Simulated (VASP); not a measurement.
The run uses PBE GGA with VASP's PBE PAW potentials (set 64) (plane waves; VASP).

VASP input:

**POSCAR**
```
Tb
1
    3.5791780000     0.0000000000     0.0000000000
   -1.7895890000     3.0996590000     0.0000000000
    0.0000000000     0.0000000000    22.6371000000
Tb
4
Direct
 -0.0029670000   0.0037210000   0.6910460000
 -0.0028240000  -0.0105750000   0.4366080000
  0.3397010000   0.6744060000   0.3091450000
  0.6660900000   0.3324480000   0.5631970000
```

INCAR:
```
! general
SYSTEM   =  Tb
PREC     =  Accurate
ENCUT    =  300
LREAL    =  .FALSE.
LASPH    =  .TRUE.

! electronic loop
EDIFF    =  1E-6
NELM     =  100
ALGO     =  Normal
LMAXMIX  =  6

! smearing
ISMEAR   =  -1
SIGMA    =  0.002

! functional
GGA      =  PE

! spin
ISPIN    =  2
MAGMOM   =  4*6.0

! ions
ISIF     =  2

! output
LWAVE    =  .FALSE.
LCHARG   =  .FALSE.
LORBIT   =  11

! other
LDIPOL   =  .TRUE.
IDIPOL   =  3
DIPOL    =  0.5 0.5 0.5
```

File KPOINTS:
```
kpoints
0
gamma
  7 7 1
```

POTCAR, in this order: Tb (PBE.64 set). Program: vasp_std.

What VASP printed:

File OUTCAR:
```
 ion  position               nearest neighbor table
   1  0.997  0.004  0.691-   4 3.54
   2  0.997  0.989  0.437-   4 3.52   3 3.53   3 3.53   4 3.54   4 3.55
   3  0.340  0.674  0.309-   2 3.53   2 3.53
   4  0.666  0.332  0.563-   2 3.52   2 3.54   1 3.54   2 3.55
  LATTYP: Found a hexagonal cell.
 ALAT       =     3.5791780000
 C/A-ratio  =     6.3246644900
 Subroutine PRICEL returns:
 Original cell was already a primitive cell.
 Subroutine GETGRP returns: Found  1 space group operations
The static configuration has the point symmetry C_1 .
The dynamic configuration has the point symmetry C_1 .
The overall configuration has the point symmetry C_1 .
 Subroutine INISYM returns: Found  1 space group operations
 Subroutine IBZKPT returns following result:
 Found     25 irreducible k-points:

 Following reciprocal coordinates:
            Coordinates               Weight
  0.000000  0.000000  0.000000      1.000000
  0.142857  0.000000  0.000000      2.000000
  0.000000  0.142857  0.000000      2.000000
 -0.142857  0.142857  0.000000      2.000000
  0.285714  0.000000  0.000000      2.000000
...
```

OSZICAR:
```
...
DAV:  12    -0.109647757100E+03    0.67537E+02   -0.36741E+02  9235   0.107E+02    0.340E+02
DAV:  13    -0.121459417713E+03   -0.11812E+02   -0.41636E+01  9518   0.285E+01    0.331E+02
DAV:  14    -0.956562150339E+02    0.25803E+02   -0.33140E+01  8279   0.232E+01    0.172E+02
DAV:  15    -0.424372395715E+02    0.53219E+02   -0.16559E+02  8341   0.391E+01    0.397E+02
DAV:  16    -0.476102855219E+02   -0.51730E+01   -0.48102E+01  9862   0.217E+01    0.143E+02
DAV:  17    -0.851571222229E+02   -0.37547E+02   -0.14516E+02  9754   0.103E+02    0.247E+02
DAV:  18    -0.529890175595E+02    0.32168E+02   -0.46490E+01  9370   0.278E+01    0.115E+02
DAV:  19    -0.407773468558E+02    0.12212E+02   -0.62429E+01  8660   0.470E+01    0.171E+02
DAV:  20    -0.530225866061E+02   -0.12245E+02   -0.74316E+01  8182   0.851E+01    0.943E+01
DAV:  21    -0.420782049314E+02    0.10944E+02   -0.12534E+01  9401   0.270E+01    0.679E+01
DAV:  22    -0.426769322965E+02   -0.59873E+00   -0.76617E+00  9821   0.301E+01    0.665E+01
DAV:  23    -0.438306598783E+02   -0.11537E+01   -0.27987E+00  9728   0.796E+00    0.713E+01
DAV:  24    -0.465640826299E+02   -0.27334E+01   -0.20690E+00 10025   0.773E+00    0.960E+01
DAV:  25    -0.429787137062E+02    0.35854E+01   -0.36263E+00  8672   0.142E+01    0.768E+01
DAV:  26    -0.429786219776E+02    0.91729E-04   -0.61840E-01  9607   0.777E+00    0.748E+01
DAV:  27    -0.421147685327E+02    0.86385E+00   -0.59732E-01  9730   0.774E+00    0.726E+01
DAV:  28    -0.408543016823E+02    0.12605E+01   -0.58597E-01  9045   0.115E+01    0.682E+01
DAV:  29    -0.393596415077E+02    0.14947E+01   -0.13886E+00  8502   0.140E+01    0.619E+01
DAV:  30    -0.379068674238E+02    0.14528E+01   -0.14079E+00  8379   0.112E+01    0.525E+01
DAV:  31    -0.376099997254E+02    0.29687E+00   -0.49603E+00  9598   0.116E+01    0.561E+01
DAV:  32    -0.369121128265E+02    0.69789E+00   -0.77345E-01  8903   0.480E+00    0.548E+01
DAV:  33    -0.370528171778E+02   -0.14070E+00   -0.94587E-01  9957   0.350E+00    0.569E+01
DAV:  34    -0.370319979614E+02    0.20819E-01   -0.12723E-01  9909   0.191E+00    0.579E+01
DAV:  35    -0.370109953928E+02    0.21003E-01   -0.20443E-02 10632   0.647E-01    0.574E+01
DAV:  36    -0.368331705984E+02    0.17782E+00   -0.20412E-02  8940   0.107E+00    0.568E+01
DAV:  37    -0.363931841300E+02    0.43999E+00   -0.71164E-01  7434   0.542E+00    0.549E+01
DAV:  38    -0.364355650604E+02   -0.42381E-01   -0.30992E-01  9028   0.350E+00    0.531E+01
DAV:  39    -0.364336844046E+02    0.18807E-02   -0.20296E-01  8721   0.284E+00    0.519E+01
DAV:  40    -0.368961887286E+02   -0.46250E+00   -0.27758E+00  8970   0.496E+00    0.519E+01
DAV:  41    -0.368651046563E+02    0.31084E-01   -0.14218E-01  8970   0.267E+00    0.512E+01
DAV:  42    -0.368865050382E+02   -0.21400E-01   -0.26450E-01  9083   0.258E+00    0.510E+01
DAV:  43    -0.368420598513E+02    0.44445E-01   -0.47853E-02  9481   0.134E+00    0.509E+01
DAV:  44    -0.368171789310E+02    0.24881E-01   -0.13410E-02 10158   0.531E-01    0.510E+01
DAV:  45    -0.368111114906E+02    0.60674E-02   -0.43630E-03  9375   0.395E-01    0.510E+01
DAV:  46    -0.368161518596E+02   -0.50404E-02   -0.30864E-03  9132   0.478E-01    0.510E+01
DAV:  47    -0.368215989449E+02   -0.54471E-02   -0.79779E-04  9454   0.327E-01    0.510E+01
DAV:  48    -0.368042516737E+02    0.17347E-01   -0.33909E-02  8307   0.224E+00    0.506E+01
DAV:  49    -0.367791719890E+02    0.25080E-01   -0.22398E-02  8071   0.219E+00    0.500E+01
DAV:  50    -0.366734028497E+02    0.10577E+00   -0.87797E-02  7675   0.465E+00    0.486E+01
DAV:  51    -0.384126426506E+02   -0.17392E+01   -0.94444E+00  7140   0.181E+01    0.775E+01
DAV:  52    -0.379734848208E+02    0.43916E+00   -0.50413E-01  9445   0.384E+00    0.717E+01
DAV:  53    -0.377631422133E+02    0.21034E+00   -0.73318E-02 10488   0.146E+00    0.693E+01
DAV:  54    -0.376879078272E+02    0.75234E-01   -0.19457E-02 10144   0.596E-01    0.684E+01
DAV:  55    -0.375698059994E+02    0.11810E+00   -0.10408E-02  8730   0.739E-01    0.671E+01
DAV:  56    -0.377361180605E+02   -0.16631E+00   -0.17956E+00  8615   0.113E+01    0.570E+01
DAV:  57    -0.371418896668E+02    0.59423E+00   -0.11316E+00  7936   0.114E+01    0.548E+01
DAV:  58    -0.364606047476E+02    0.68128E+00   -0.44174E-01  8781   0.599E+00    0.499E+01
DAV:  59    -0.368072903014E+02   -0.34669E+00   -0.69973E-01  9365   0.587E+00    0.489E+01
DAV:  60    -0.367119247198E+02    0.95366E-01   -0.36531E-01  8743   0.538E+00    0.473E+01
DAV:  61    -0.467332794724E+02   -0.10021E+02   -0.17388E+01  7297   0.375E+01    0.805E+01
DAV:  62    -0.470572671129E+02   -0.32399E+00   -0.15237E+00  8501   0.191E+01    0.797E+01
DAV:  63    -0.475403344658E+02   -0.48307E+00   -0.27156E+00  8571   0.111E+01    0.800E+01
DAV:  64    -0.472573770200E+02    0.28296E+00   -0.21366E-01  9570   0.570E+00    0.803E+01
DAV:  65    -0.467627386281E+02    0.49464E+00   -0.97421E-02 10007   0.203E+00    0.801E+01
DAV:  66    -0.431452423874E+02    0.36175E+01   -0.12742E+01  7447   0.270E+01    0.757E+01
DAV:  67    -0.411501451129E+02    0.19951E+01   -0.26181E+00  8793   0.196E+01    0.695E+01
DAV:  68    -0.402293679268E+02    0.92078E+00   -0.96422E-01  8089   0.172E+01    0.638E+01
DAV:  69    -0.406205076927E+02   -0.39114E+00   -0.27973E+00  8871   0.140E+01    0.591E+01
DAV:  70    -0.412214111523E+02   -0.60090E+00   -0.26098E+00  9174   0.129E+01    0.593E+01
DAV:  71    -0.431237809461E+02   -0.19024E+01   -0.99756E+00  8349   0.177E+01    0.702E+01
DAV:  72    -0.425465043661E+02    0.57728E+00   -0.68263E-01  8159   0.127E+01    0.704E+01
DAV:  73    -0.422128858646E+02    0.33362E+00   -0.28417E-01  9376   0.456E+00    0.689E+01
DAV:  74    -0.419798465107E+02    0.23304E+00   -0.13301E-01 10607   0.195E+00    0.681E+01
DAV:  75    -0.419594737375E+02    0.20373E-01   -0.29769E-02 10384   0.705E-01    0.674E+01
DAV:  76    -0.394825207348E+02    0.24770E+01   -0.16561E+01  8420   0.420E+01    0.731E+01
DAV:  77    -0.379705382682E+02    0.15120E+01   -0.60644E+00  8283   0.209E+01    0.540E+01
DAV:  78    -0.372917079946E+02    0.67883E+00   -0.12005E+01  8646   0.250E+01    0.453E+01
DAV:  79    -0.375812523176E+02   -0.28954E+00   -0.14617E+00  8946   0.164E+01    0.459E+01
DAV:  80    -0.376432832338E+02   -0.62031E-01   -0.25539E+00  9429   0.130E+01    0.436E+01
DAV:  81    -0.382516985648E+02   -0.60842E+00   -0.13353E+00  8082   0.248E+01    0.459E+01
DAV:  82    -0.383060956368E+02   -0.54397E-01   -0.13363E+00  9293   0.113E+01    0.476E+01
DAV:  83    -0.380621197847E+02    0.24398E+00   -0.94158E-01  9750   0.550E+00    0.469E+01
DAV:  84    -0.379816864037E+02    0.80433E-01   -0.28400E-01 10491   0.415E+00    0.469E+01
DAV:  85    -0.378447113851E+02    0.13698E+00   -0.28894E-01 10092   0.445E+00    0.471E+01
DAV:  86    -0.401752486065E+02   -0.23305E+01   -0.19704E+01  8827   0.278E+01    0.597E+01
DAV:  87    -0.388431807869E+02    0.13321E+01   -0.13498E+00  9219   0.190E+01    0.593E+01
DAV:  88    -0.385843680057E+02    0.25881E+00   -0.19861E+00  9614   0.145E+01    0.577E+01
DAV:  89    -0.386201978136E+02   -0.35830E-01   -0.34173E-01 10272   0.584E+00    0.551E+01
DAV:  90    -0.382063936540E+02    0.41380E+00   -0.46248E-01  9530   0.624E+00    0.480E+01
DAV:  91    -0.377286470988E+02    0.47775E+00   -0.37957E+00  8717   0.174E+01    0.534E+01
DAV:  92    -0.374285370432E+02    0.30011E+00   -0.84522E-01  9259   0.171E+01    0.539E+01
DAV:  93    -0.369765046975E+02    0.45203E+00   -0.20912E-01  9543   0.325E+00    0.539E+01
DAV:  94    -0.368081651113E+02    0.16834E+00   -0.49131E-02 10555   0.186E+00    0.540E+01
DAV:  95    -0.369055104413E+02   -0.97345E-01   -0.20055E-02 10476   0.120E+00    0.540E+01
DAV:  96    -0.401000923678E+02   -0.31946E+01   -0.68825E+00  9472   0.464E+01    0.676E+01
DAV:  97    -0.400122727557E+02    0.87820E-01   -0.25599E+00  8942   0.233E+01    0.655E+01
DAV:  98    -0.402021816659E+02   -0.18991E+00   -0.69505E-01 10264   0.885E+00    0.633E+01
DAV:  99    -0.395971461380E+02    0.60504E+00   -0.76142E-01  9599   0.784E+00    0.588E+01
DAV: 100    -0.404098745105E+02   -0.81273E+00   -0.12814E+00  8780   0.143E+01
   1 F= -.40409875E+02 E0= -.40409818E+02  d E =-.113551E-03  mag=    25.1778
```

OUTCAR:
```
------------------------ aborting loop EDIFF was not reached (unconverged)  ----------------------------
  FORCE on cell =-STRESS in cart. coord.  units (eV):
  Direction    XX          YY          ZZ          XY          YZ          ZX
  --------------------------------------------------------------------------------------
  Total      446.5899672    447.0444950   -386.3142622      8.8156070      6.1387144     -5.5107705
  in kB     2849.0596313   2851.9593311  -2464.5255164     56.2399333     39.1624635    -35.1564408
  external PRESSURE =    1078.8311487 kB  Pullay stress =       0.0000000 kB
  volume of cell :      251.14
      direct lattice vectors                 reciprocal lattice vectors
     3.579178000  0.000000000  0.000000000     0.279393760  0.161308066  0.000000000
    -1.789589000  3.099659000  0.000000000     0.000000000  0.322616133  0.000000000
     0.000000000  0.000000000 22.637100000     0.000000000  0.000000000  0.044175270
 POSITION                                       TOTAL-FORCE (eV/Angst)
 -----------------------------------------------------------------------------------
      3.56190      0.01153     15.64328         0.037531     -0.129694      2.949317
      1.79841      3.06688      9.88354        -0.016080      0.099482     -2.693918
      0.00894      2.09043      6.99815         0.032928     -0.033638     -1.596722
      1.78911      1.03048     12.74915        -0.054379      0.063850      1.341322
 -----------------------------------------------------------------------------------
    total drift:                                0.135939     -0.343510     -4.187831
  FREE ENERGIE OF THE ION-ELECTRON SYSTEM (eV)
  ---------------------------------------------------
  free  energy   TOTEN  =       -40.4098745105 eV

  energy  without entropy=      -40.4097609592  energy(sigma->0) =      -40.40981773

 total charge

# of ion       s       p       d       f       tot
--------------------------------------------------
    1        2.059   5.521   0.138   8.867  16.585
    2        2.079   5.566   0.392   7.132  15.169
    3        2.093   5.597   0.722  11.737  20.150
    4        2.077   5.540   0.242   6.898  14.756
--------------------------------------------------
tot          8.308  22.224   1.494  34.634  66.660

 magnetization (x)

# of ion       s       p       d       f       tot
--------------------------------------------------
    1        0.016  -0.037   0.083   4.961   5.024
    2        0.000  -0.029   0.144   6.672   6.787
    3        0.010  -0.018   0.316   2.086   2.393
    4        0.007  -0.040   0.084   6.874   6.926
--------------------------------------------------
tot          0.033  -0.124   0.627  20.593  21.129
```
(Selected blocks of OUTCAR.)

**stdout**
```
...
DAV:  99    -0.395971461380E+02    0.60504E+00   -0.76142E-01  9599   0.784E+00    0.588E+01
DAV: 100    -0.404098745105E+02   -0.81273E+00   -0.12814E+00  8780   0.143E+01

 -----------------------------------------------------------------------------
|                                                                             |
|           W    W    AA    RRRRR   N    N  II  N    N   GGGG   !!!           |
|           W    W   A  A   R    R  NN   N  II  NN   N  G    G  !!!           |
|           W    W  A    A  R    R  N N  N  II  N N  N  G       !!!           |
|           W WW W  AAAAAA  RRRRR   N  N N  II  N  N N  G  GGG   !            |
|           WW  WW  A    A  R   R   N   NN  II  N   NN  G    G                |
|           W    W  A    A  R    R  N    N  II  N    N   GGGG   !!!           |
|                                                                             |
|     The minimum charge density times volume of the cell along the axis      |
|     of the dipole correction is larger 1E-1, which could mean that your     |
|     workfunction is not accurate as there is no field free region in        |
|     your cell. Please consider either increasing the size of your cell      |
|     along the dipole correction (vacuum dimension) or perhaps               |
|     increasing the precision of your calculation.                           |
|                                                                             |
 -----------------------------------------------------------------------------

 -----------------------------------------------------------------------------
|                                                                             |
|           W    W    AA    RRRRR   N    N  II  N    N   GGGG   !!!           |
|           W    W   A  A   R    R  NN   N  II  NN   N  G    G  !!!           |
|           W    W  A    A  R    R  N N  N  II  N N  N  G       !!!           |
|           W WW W  AAAAAA  RRRRR   N  N N  II  N  N N  G  GGG   !            |
|           WW  WW  A    A  R   R   N   NN  II  N   NN  G    G                |
|           W    W  A    A  R    R  N    N  II  N    N   GGGG   !!!           |
|                                                                             |
|     The electronic self-consistency was not achieved in the given           |
|     number of steps (NELM). The forces and other quantities evaluated       |
|     might not be reliable so examine the results carefully. If you find     |
|     spurious results, we suggest increasing NELM, if you were close to      |
|     convergence or switching to a different ALGO or adjusting the           |
|     density mixing parameters otherwise.                                    |
|                                                                             |
 -----------------------------------------------------------------------------

   1 F= -.40409875E+02 E0= -.40409818E+02  d E =-.113551E-03  mag=    25.1778
```

Self-consistency was not reached in 100 steps: the energy still jumps by tenths of an eV and more between steps. The printed energy, forces, stress, site charges and moments belong to an unfinished density and are not PBE results for this sheet.

The huge stress is no property of the sheet either. The cell holds a wide vacuum, so values per volume refer to the whole cell.

The cell is a sheet with vacuum, built from a generated structure.
